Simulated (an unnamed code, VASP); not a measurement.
## Cross-check of Zr2CSO (Zr2COS MXene monolayer) between VASP and the unnamed code

Wanted: the spread between two codes on one cell, functional and k mesh. The cell is taken from a series of runs on this material, whose earlier steps may have relaxed, scaled, displaced or heated it; both programs get it as it stands.

Main program and level: unnamed code; plane waves, with VASP 6.6.1 beside it; PBE with D3(BJ) and PBE, spin-orbit coupling.

### 1. The structure

The cell holds 5 atoms: 1 S, 2 Zr, 1 C and 1 O. Cell: a = 3.361 Å, b = 3.361 Å, c = 23.224 Å, α = 90.0°, β = 90.0°, γ = 120.0°. Vacuum lies along c.

### 2. VASP: single point, PBE with D3(BJ)

A single point takes one fixed geometry, so differences don't come from the geometry; what else differs is listed under the comparison.

Lines of VASP's logs that name or quote its potential files are left out.

File INCAR:

```
SYSTEM = Zr2CSO
PREC = Accurate
ENCUT = 520
EDIFF = 1E-06
NELM = 120
ISMEAR = -1
SIGMA = 0.05
LREAL = .FALSE.
ALGO = Normal
GGA = PE
IVDW = 12
NBANDS = 26
LASPH = .TRUE.
LORBIT = 11
LWAVE = .FALSE.
LCHARG = .FALSE.
ISIF = 2
LDIPOL = .TRUE.
IDIPOL = 3
DIPOL = 0.5 0.5 0.51
LVHAR = .TRUE.
GGA_COMPAT = .FALSE.
NELMDL = -8
KPAR = 2
```

File POSCAR:

```
Zr2CSO
1.0
    3.3612768070      0.0000000000      0.0000000000
   -1.6806384035      2.9109511040      0.0000000000
    0.0000000000      0.0000000000     23.2239042593
S Zr C O
1 2 1 1
Direct
    0.3333333333      0.6666666667      0.3875317388
    0.6666666666      0.3333333334      0.4565837297
    0.3333333333      0.6666666667      0.5741334605
    1.0000000000      0.0000000000      0.5138745153
    0.6666666666      0.3333333334      0.6124682612
```

File KPOINTS:

```
Automatic mesh
0
Gamma
18 18 1
0 0 0
```

Potentials, in the order of the species: S, Zr_sv, C and O (PBE family, release 64).

Started as:

```
> mpirun -np 2 vasp_std
```

Numbers of over 12 decimals in the logs are rounded to 6 here.

The program printed:

```text
[banner, memory and clock lines left out]
running    2 mpi-ranks, on    1 nodes
 distrk:  each k-point on    1 cores,    2 groups
 distr:  one band on    1 cores,    1 groups

 POSCAR found type information on POSCAR S ZrC O
 POSCAR found :  4 types and       5 ions
 LDA part: xc-table for (Slater+PW92), standard interpolation
 POSCAR, INCAR and KPOINTS ok, starting setup
 FFT: planning ... GRIDC
 FFT: planning ... GRID_SOFT
 FFT: planning ... GRID
 WAVECAR not read
 entering main loop
       N       E                     dE             d eps       ncg     rms          rms(c)
DAV:   1     0.396048119523E+03    0.39605E+03   -0.19516E+04  2164   0.130E+03
DAV:   2    -0.692266612226E+01   -0.40297E+03   -0.39668E+03  2402   0.357E+02
DAV:   3    -0.486809839448E+02   -0.41758E+02   -0.41121E+02  2952   0.103E+02
DAV:   4    -0.515124666675E+02   -0.28315E+01   -0.28271E+01  3118   0.245E+01
DAV:   5    -0.516503384113E+02   -0.13787E+00   -0.13786E+00  2880   0.400E+00
DAV:   6    -0.516527597685E+02   -0.24214E-02   -0.24213E-02  2918   0.671E-01
DAV:   7    -0.516528294310E+02   -0.69662E-04   -0.69662E-04  2984   0.102E-01
DAV:   8    -0.516528314840E+02   -0.20530E-05   -0.20530E-05  2870   0.181E-02    0.296E+01
DAV:   9    -0.439633043345E+02    0.76895E+01   -0.46461E+01  2278   0.354E+01    0.128E+01
DAV:  10    -0.438579360580E+02    0.10537E+00   -0.53902E+00  2774   0.133E+01    0.665E+00
DAV:  11    -0.438419728828E+02    0.15963E-01   -0.24673E+00  2698   0.737E+00    0.153E+00
DAV:  12    -0.437608129583E+02    0.81160E-01   -0.79242E-01  2758   0.500E+00    0.811E-01
DAV:  13    -0.437579011578E+02    0.29118E-02   -0.61350E-02  2382   0.137E+00    0.550E-01
DAV:  14    -0.437552089869E+02    0.26922E-02   -0.14616E-02  2764   0.710E-01    0.224E-01
[...]
DAV:  22    -0.437547879540E+02   -0.77780E-04   -0.36945E-06  2072   0.830E-03    0.189E-03
DAV:  23    -0.437548385747E+02   -0.50621E-04   -0.18341E-06  1836   0.478E-03    0.189E-03
DAV:  24    -0.437548583579E+02   -0.19783E-04   -0.10200E-06  1880   0.296E-03    0.923E-04
DAV:  25    -0.437548632308E+02   -0.48729E-05   -0.18358E-07  1644   0.151E-03    0.576E-04
DAV:  26    -0.437548683440E+02   -0.51132E-05   -0.26732E-07  1686   0.133E-03    0.342E-04
DAV:  27    -0.437548708867E+02   -0.25427E-05   -0.12286E-07  1514   0.967E-04    0.265E-04
DAV:  28    -0.437548719193E+02   -0.10326E-05   -0.39556E-08  1224   0.583E-04    0.245E-04
DAV:  29    -0.437548723641E+02   -0.44478E-06   -0.15614E-08  1108   0.527E-04
   1 F= -.45059111E+02 E0= -.45056518E+02  d E =-.518531E-02
```

Parts of OUTCAR (step 2):

```text
ion  position               nearest neighbor table
   1  0.333  0.667  0.388-   2 2.52   2 2.52   2 2.52
   2  0.667  0.333  0.457-   4 2.35   4 2.35   4 2.35   1 2.52   1 2.52   1 2.52   3 3.35   3 3.35
                             3 3.35
   3  0.333  0.667  0.574-   5 2.14   5 2.14   5 2.14   4 2.39   4 2.39   4 2.39   2 3.35   2 3.35
                             2 3.35
   4  0.000  0.000  0.514-   2 2.35   2 2.35   2 2.35   3 2.39   3 2.39   3 2.39
   5  0.667  0.333  0.612-   3 2.14   3 2.14   3 2.14

  LATTYP: Found a hexagonal cell.
 ALAT       =     3.3612768070
 C/A-ratio  =     6.9092507380

 Subroutine GETGRP returns: Found  6 space group operations
 (whereof  6 operations were pure point group operations)

The static configuration has the point symmetry C_3v.

 Found     37 irreducible k-points:

   k-points           NKPTS =     37   k-points in BZ     NKDIM =     37   number of bands    NBANDS=     26

   dimension x,y,z NGX =    28 NGY =   28 NGZ =  180
   dimension x,y,z NGXF=    56 NGYF=   56 NGZF=  360

   ENCUT  =  520.0 eV  38.22 Ry    6.18 a.u.   6.25  6.25 43.18*2*pi/ulx,y,z

   NELECT =      40.0000    total number of electrons

 k-points in reciprocal lattice and weights: Automatic mesh
   0.00000000  0.00000000  0.00000000       0.003
   0.05555556 -0.00000000  0.00000000       0.019
   0.11111111 -0.00000000  0.00000000       0.019
   0.16666667 -0.00000000  0.00000000       0.019
   0.22222222  0.00000000  0.00000000       0.019
   0.27777778 -0.00000000  0.00000000       0.019
   0.33333333  0.00000000  0.00000000       0.019
   0.38888889 -0.00000000  0.00000000       0.019
   0.44444444  0.00000000  0.00000000       0.019
[...]
0.33333333  0.27777778  0.00000000       0.037
   0.33333333  0.33333333  0.00000000       0.006

 dipolmoment           0.000000      0.000000     -0.076174 electrons x Angstroem

 average (electrostatic) potential at core
       1 -91.6448       2 -84.3329       3 -85.2958       4 -54.7470       5 -76.9674

 E-fermi :  -1.0393

 k-point     1 :       0.0000    0.0000    0.0000
  band No.  band energies     occupation
    ...
     14      -6.3213      2.00000
     15      -4.7411      2.00000
     16      -3.1712      2.00000
     17      -3.1712      2.00000
     18      -2.1581      2.00000
     19      -0.8494      0.04382
     20      -0.8494      0.04382
     21       0.2471      0.00000
     22       0.2471      0.00000
     23       0.4655      0.00000
    ...

 k-point     2 :       0.0556   -0.0000    0.0000
  band No.  band energies     occupation
    ...
     16      -3.3209      2.00000
     17      -3.1614      2.00000
     18      -2.0635      2.00000
     19      -1.1753      1.87622
     20      -1.0225      0.83272
     21       0.2187      0.00000
     22       0.4313      0.00000
     23       0.6458      0.00000
     24       1.7332      0.00000
     25       1.7900      0.00000
    ...

 k-point     3 :       0.1111   -0.0000    0.0000
  band No.  band energies     occupation
    ...
     16      -3.5715      2.00000
     17      -3.1408      2.00000
     18      -2.1124      2.00000
     19      -1.6680      1.99999
     20      -1.3393      1.99505
     21       0.0360      0.00000
     22       0.7623      0.00000
     23       1.0044      0.00000
     24       1.7258      0.00000
     25       1.9268      0.00000
    ...

 Edisp (eV)   -1.30424

  Total       0.06029     0.06029     0.03974     0.00000     0.00000    -0.00000
  in kB       0.42508     0.42508     0.28019     0.00000     0.00000    -0.00000
  external pressure =        0.38 kB  Pullay stress =        0.00 kB

  energy-cutoff  :      520.00
  volume of cell :      227.23
      direct lattice vectors                 reciprocal lattice vectors
     3.361276807  0.000000000  0.000000000     0.297505995  0.171765166  0.000000000
    -1.680638403  2.910951104  0.000000000     0.000000000  0.343530332  0.000000000
     0.000000000  0.000000000 23.223904259     0.000000000  0.000000000  0.043059082

 POSITION                                       TOTAL-FORCE (eV/Angst)
 -----------------------------------------------------------------------------------
     -0.00000      1.94063      9.00000        -0.000000     -0.000000     -0.014714
      1.68064      0.97032     10.60366         0.000000     -0.000000     -0.003065
     -0.00000      1.94063     13.33362        -0.000000     -0.000000     -0.004999
      0.00000      0.00000     11.93417        -0.000000     -0.000000     -0.002273
      1.68064      0.97032     14.22390         0.000000      0.000000      0.025052
 -----------------------------------------------------------------------------------
    total drift:                                0.000002     -0.000001     -0.000076

  FREE ENERGIE OF THE ION-ELECTRON SYSTEM (eV)
  ---------------------------------------------------
  free  energy   TOTEN  =       -45.0591106105 eV

  energy  without entropy=      -45.0539253020  energy(sigma->0) =      -45.05651796

 vacuum level on the upper side and lower side of the slab         3.654         5.063

 total charge
# of ion       s       p       d       tot
------------------------------------------
    1        1.356   2.404   0.000   3.760
    2        2.182   6.045   1.584   9.810
    3        2.172   6.044   1.477   9.693
    4        0.876   1.489   0.000   2.365
    5        1.569   3.459   0.000   5.028
--------------------------------------------------
tot          8.155  19.440   3.061  30.657

[... 3 further parts left out ...]
```

### 3. The unnamed code: single point, PBE with D3(BJ)

The unnamed code runs on its default PAW (the set named soft_2) files.

The same cell, functional, mesh and smearing now go to the unnamed code, which takes its cutoff from its data sets.

File input.yaml:

```yaml
crystal:
  lattice:
    - [3.361276807, 0.0, 0.0]
    - [-1.6806384035, 2.910951104, 0.0]
    - [0.0, 0.0, 23.2239042593]
  atoms:
    - { symbol: S, position: [0.3333333333, 0.6666666667, 0.3875317388] }
    - { symbol: Zr, position: [0.6666666667, 0.3333333333, 0.4565837297] }
    - { symbol: C, position: [0.0, 0.0, 0.5138745153] }
    - { symbol: Zr, position: [0.3333333333, 0.6666666667, 0.5741334605] }
    - { symbol: O, position: [0.6666666667, 0.3333333333, 0.6124682612] }
kpoints:
  mp_grid: { grid: [18, 18, 1] }
  band_path:
    path: [[0, 0, 0], [0.5, 0, 0], [0.33333333, 0.33333333, 0], [0, 0, 0]]
    npoints: 16
hamiltonian:
  xc: pbe
  dispersion: d3bj
scf:
  occupations: { method: fermi_dirac, width: 0.05 }
  convergence: { dr2_threshold: 1.0e-10 }
efield:
  axis: 3
  dipole_correction: true
  ramp_position: 0.97
  ramp_width: 0.06
  amplitude: 0
output:
  dos: { projected: true, e_range: [-6, 5] }
  bader: true
  write_potential: true
  write_density: true
  volumetric_format: npy
  elf: true
```

Started as:

```
> dft run input.yaml --threads 4 --pin off --max-ram 6144MiB --backend cpu --events-out ev --progress --plain --runs-dir out
```

The program printed:

```text
Engine: dft, aarch64-unknown-linux-gnu
Pseudopotentials: kind: paw
Pseudopotential: S, paw, valence charge 6, recommended cutoff 420 eV (normal), S.paw
Pseudopotential: Zr, paw, valence charge 12, recommended cutoff 420 eV (normal), Zr.paw
Pseudopotential: C, paw, valence charge 4, recommended cutoff 420 eV (normal), C.paw
Pseudopotential: O, paw, valence charge 6, recommended cutoff 420 eV (normal), O.paw
Functional definition: PBE
  parameter kappa = 0.804
  parameter beta = 0.066725
  exchange = pbe_x(kappa = kappa, mu = beta*pi^2/3)
  correlation = pbe_c(beta = beta)
Crystal: 5 atoms, lattice volume = 227.235 Å³
Basis set: ecut = 420 eV, 4517 PW (Γ)
Bands: 25, of which v1, the nominal top of the filled ones, is band 20 counted from 1 (19 counted from 0)
Symmetry: 6 space group operations
Space group: P3m1 (ITA 156), of the structure as read, at distance tolerance 6.1e-5 Å
k-points: 37 of 324 (time reversal used)
Non-local potential: S, projectors of the file, l = 0: 2, l = 1: 2, l = 2: 2
Non-local potential: Zr, projectors of the file, l = 0: 3, l = 1: 2, l = 2: 2, l = 3: 2
Non-local potential: C, projectors of the file, l = 0: 2, l = 1: 2, l = 2: 1
Non-local potential: O, projectors of the file, l = 0: 2, l = 1: 2, l = 2: 1
PAW form: soft (Blöchl's): semilocal exchange-correlation on the pseudo side does not see the compensation charge
PAW one-centre angular grid: S, 110 points (default); XC on 64 Gauss nodes
PAW one-centre angular grid: Zr, 590 points (default); XC on 64 Gauss nodes
PAW one-centre angular grid: C, 110 points (default); XC on 64 Gauss nodes
PAW one-centre angular grid: O, 110 points (default); XC on 64 Gauss nodes
Initial density: superposition of atomic densities (neutral atoms: chi_scale 0, normalization atom), corrected by the library's trained network
Initial wavefunctions: pseudopotential atomic-orbital guess
Functional: x = pbe(κ = 0.804, μ = 0.219515), c = pbe(β = 0.066725)
SCF iter   1: F=—  HF=-10095.326871 eV  |F-HF|=—  |Δ(HF+E_count)|=         —  Δρ=2.52e-3  dr2=6.67e-2  ethr=1.77e-3  p=0.101 e·Å  D=8.08e-2 V/Å  ΔV_dip=-1.88 eV  dr2_dipole=2.11e-2  V_vac-E_F(+/−)=4.49/6.36 eV  ⟨swp⟩=8.2  Hψ=4946  notcnv=0
efield: sawtooth ramp at fractional position 0.9700 (set: `efield.ramp_position`, or a place that a band, a saddle search or an elastic batch's reference lends), width 0.0600; the density the first Hamiltonian is built on has a dipole p = 0.101 e·Å; the dipole correction subtracts the counter field D = 8.08e-2 V/Å, which shifts the + side's vacuum level by -1.88 eV against the − side's; the planar-averaged density in the ramp window peaks in size at 7.6e-6 e/Å³
preconditioner: auto → LDOS  [metal: Δε(μ)=0.036 eV  Ē_g=8.373 eV  σ=0.050 eV  W_gap=0.18  n_scr=14 (ndim 8)  ℏωp=12.1 eV  f_vac=0.641  D(μ)=0.69/eV (n_scr^D=4)  β→1.0]
SCF iter   2: F=—  HF=-10095.326595 eV  |F-HF|=—  |Δ(HF+E_count)|=   2.76e-4  Δρ=1.73e-3  dr2=4.28e-2  ethr=1.67e-4  p=0.060 e·Å  D=4.81e-2 V/Å  ΔV_dip=-1.12 eV  dr2_dipole=1.32e-2  V_vac-E_F(+/−)=4.78/5.90 eV  ⟨swp⟩=2.7  Hψ=1722  notcnv=0  defer=4
SCF iter   3: F=—  HF=-10095.320522 eV  |F-HF|=—  |Δ(HF+E_count)|=   6.07e-3  Δρ=5.16e-4  dr2=1.65e-3  ethr=1.07e-4  p=0.081 e·Å  D=6.47e-2 V/Å  ΔV_dip=-1.50 eV  dr2_dipole=2.80e-4  V_vac-E_F(+/−)=4.66/6.16 eV  ⟨swp⟩=2.0  Hψ=1333  notcnv=0  defer=4
SCF iter   4: F=—  HF=-10095.320365 eV  |F-HF|=—  |Δ(HF+E_count)|=   1.57e-4  Δρ=1.67e-4  dr2=1.55e-4  ethr=4.11e-6  p=0.077 e·Å  D=6.17e-2 V/Å  ΔV_dip=-1.43 eV  dr2_dipole=5.78e-6  V_vac-E_F(+/−)=4.68/6.11 eV  ⟨swp⟩=2.3  Hψ=1348  notcnv=0  defer=4
SCF iter   5: F=—  HF=-10095.320390 eV  |F-HF|=—  |Δ(HF+E_count)|=   2.51e-5  Δρ=5.26e-5  dr2=4.94e-6  ethr=3.87e-7  p=0.078 e·Å  D=6.17e-2 V/Å  ΔV_dip=-1.43 eV  dr2_dipole=9.38e-8  V_vac-E_F(+/−)=4.68/6.11 eV  ⟨swp⟩=2.3  Hψ=1284  notcnv=0  defer=4
SCF iter   6: F=—  HF=-10095.320401 eV  |F-HF|=—  |Δ(HF+E_count)|=   1.12e-5  Δρ=1.86e-5  dr2=9.11e-7  ethr=1.23e-8  p=0.077 e·Å  D=6.17e-2 V/Å  ΔV_dip=-1.43 eV  dr2_dipole=2.41e-8  V_vac-E_F(+/−)=4.68/6.11 eV  ⟨swp⟩=2.9  Hψ=1842  notcnv=0  defer=4
SCF iter   7: F=—  HF=-10095.320311 eV  |F-HF|=—  |Δ(HF+E_count)|=   8.98e-5  Δρ=5.78e-6  dr2=6.82e-8  ethr=2.28e-9  p=0.078 e·Å  D=6.17e-2 V/Å  ΔV_dip=-1.43 eV  dr2_dipole=1.16e-9  V_vac-E_F(+/−)=4.68/6.11 eV  ⟨swp⟩=2.3  Hψ=1453  notcnv=0  defer=4
SCF iter   8: F=—  HF=-10095.320311 eV  |F-HF|=—  |Δ(HF+E_count)|=   5.16e-8  Δρ=1.96e-6  dr2=8.58e-9  ethr=1.70e-10  p=0.078 e·Å  D=6.17e-2 V/Å  ΔV_dip=-1.43 eV  dr2_dipole=6.03e-12  V_vac-E_F(+/−)=4.68/6.11 eV  ⟨swp⟩=2.2  Hψ=1566  notcnv=0  defer=4
SCF iter   9: F=—  HF=-10095.320311 eV  |F-HF|=—  |Δ(HF+E_count)|=   7.38e-9  Δρ=5.66e-7  dr2=4.05e-10  ethr=2.14e-11  p=0.077 e·Å  D=6.17e-2 V/Å  ΔV_dip=-1.43 eV  dr2_dipole=1.97e-13  V_vac-E_F(+/−)=4.68/6.11 eV  ⟨swp⟩=2.6  Hψ=1707  notcnv=0  defer=4
SCF iter  10: F=-10095.320311 eV  HF=-10095.320311 eV  |F-HF|=3.17e-10  |Δ(HF+E_count)|=   2.81e-9  Δρ=1.69e-7  dr2=4.09e-11  ethr=1.00e-12  p=0.077 e·Å  D=6.17e-2 V/Å  ΔV_dip=-1.43 eV  dr2_dipole=7.16e-13  V_vac-E_F(+/−)=4.68/6.11 eV  ⟨swp⟩=4.6  Hψ=2731  notcnv=0
SCF 1 converged in 10 iterations: F = -10095.320311 eV  dr2 = 4.09e-11
  greatest PAW one-centre occupation: 0.995 electrons in one spin orbital (limit 2), on the Zr atom at site 1 (counted from 0), in its partial waves of l = 0
NSCF: frozen V_eff on 49 k-points
efield: sawtooth ramp at fractional position 0.9700 (kept from the solve that this one continues, or follows in the run), width 0.0600; the density the first Hamiltonian is built on has a dipole p = 0.077 e·Å; the dipole correction subtracts the counter field D = 6.17e-2 V/Å, which shifts the + side's vacuum level by -1.43 eV against the − side's; the planar-averaged density in the ramp window peaks in size at 2.2e-6 e/Å³
WARN: The output density's exchange-correlation potential varies sharply where the density is thin. Do not read a vacuum level from v_tot or v_xc, or from such a field of the output density. On a cell that repeats whose density bears no net charge and no dipole along the vacuum's axis use v_es (v_loc + v_h of the components); under efield.dipole_correction with no amplitude use v_es + v_field, which holds any externa [...]
SCF converged after 10 iterations
Free energy (F): -10095.320311 eV
Harris-Foulkes:  -10095.320311 eV  (|F-HF|=3.17e-10)
Internal energy: -10095.315135 eV  (E = F + TS)
E sigma→0 (E₀):  -10095.317723 eV
Entropy (-TS):   -0.005176 eV (-1.035 meV/atom)
Fermi energy:    0.271366 eV
Dipole field:    D = 0.061713 V/Å  (p = 0.077498 e·Å, saw-weighted, corrected)
Work function:   Φ+ = 4.6811 eV   Φ− = 6.1143 eV
Levels:          The Fermi level and band energies are counted from a zero that moves with the ramp; work functions are not
--- Per-component energies (eV) ---
  E_band       = -646.081560
  E_kinetic    = 1039.332833
  E_local      = -31793.974937  (includes V_loc(G=0)·N_el)
  E_nonlocal   = 257.578880
  E_hartree    = 15341.819727
  E_xc         = -545.542474
  E_vxc        = -627.187813  (∫ρ·V_xc dr)
  E_paw        = -6763.220975  (= ΣΔE_a)
  E_vpaw       = -204.869256  (= ΣTr[D̂ρ^β])
  E_aug_tail   = 0.002480  (compensation charges beyond the density's cutoff)
  E_efield     = 0.002391  (sawtooth field / dipole correction)
  E_vefield    = -0.603055  (∫n·V_field dr)
  E_ewald      = 12369.991332
  E_disp       = -1.304391  (pairwise vdW)
  E_smearing   = -0.005176  (= −TS)
  E_closure    = 0.000000  (closes the sum)
  Σ components = -10095.320311   (vs F -10095.320311, Δ=0.00e0)
--- Band table (eV; the first three rows and the last of 37) ---
  k-point 0: bands = [... 16 lower, -1.8646, -0.8481, 0.4601, 0.4601, 1.5567, 1.5567, 1.7766, 3.0638, ... 1 higher]
  k-point 1: bands = [... 16 lower, -1.8547, -0.7537, 0.1348, 0.2870, 1.5291, 1.7410, 1.9558, 3.0404, ... 1 higher]
  k-point 2: bands = [... 16 lower, -1.8340, -0.8047, -0.3549, -0.0300, 1.3464, 2.0721, 2.3136, 3.0335, ... 1 higher]
  k-point 36: bands = [... 16 lower, -2.8333, -2.2605, -1.9529, -1.8475, 2.1575, 2.6455, 3.3331, 3.7651, ... 1 higher]
--- Bader charges: 5 sites ---
  site symbol  charge [e]  shift [e]
     0      S     -0.9492     0.0007
     1     Zr      1.9483     0.0013
     2      C     -1.9637     0.0013
     3     Zr      2.2426     0.0005
     4      O     -1.2780     0.0001
  estimated error of the sums over rays = 8.5e-4 e
```

It took 18 s on 4 threads of Arm Neoverse V2, shared host.

Reading the cycles: dr2 is the Hartree energy of the density residual (eV), the measure of convergence; HF is the Harris–Foulkes estimate of the energy, which meets the free energy F at convergence.

### 4. Comparison

Known differences besides the potentials themselves: the cutoff is 420 eV in the unnamed code and 520 eV in VASP. Total energies have different zeros and are not compared.

Compared:

```csv
quantity,unnamed code,VASP,difference
"work function, lower of the two faces (eV)",4.68,4.69,-0.01
"work function, higher of the two faces (eV)",6.11,6.10,+0.01
```

Where the cell holds vacuum, a pressure given here is an average over it and none of the material.

[end of part 1 of 2]

[Lines on the potential files, build, host, timing and source positions are cut from VASP's logs without a mark.]

[Logs are printed without paths, hosts, clocks, repeated set-up lines and the standing remarks that a program may print on its own settings, such as how far it seeks lower states.]

[Hosts, paths, dates, database ids (printed as entryN), source tags and the programs' standing remarks are cut or masked in the printed files.]

[VASP runs that did not converge can be left out without a line of their own.]
